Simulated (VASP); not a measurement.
Given:

```
CELL_PARAMETERS angstrom
      3.82332     0.00000     0.00000
      0.00000     3.82332     0.00000
      0.00000     0.00000     3.82332
ATOMIC_POSITIONS crystal
  Cu 0.00000 0.50000 0.50000
  Cu 0.50000 0.00000 0.50000
  Cu 0.50000 0.50000 0.00000
  Au 0.00000 0.00000 0.00000
```

Computed with optB86b-vdW, VASP's PBE PAW potentials (set 64) (plane waves; VASP). Numerical set-up: 520 eV cut-off, 8×8×8 Γ-centred mesh, first-order Methfessel-Paxton smearing of 0.10 eV, potentials Cu Au.

Problem. Give the stress tensor in GPa (positive for a compressed cell).

Solution. 
```
-7.29   0.00   0.00
 0.00  -7.29   0.00
 0.00   0.00  -7.29
```
The pressure is its mean diagonal, -7.29 GPa.

The compound is Cu3Au in the L1_2 structure. This cell is one point of a volume scan, at 1.06 of the reference volume.
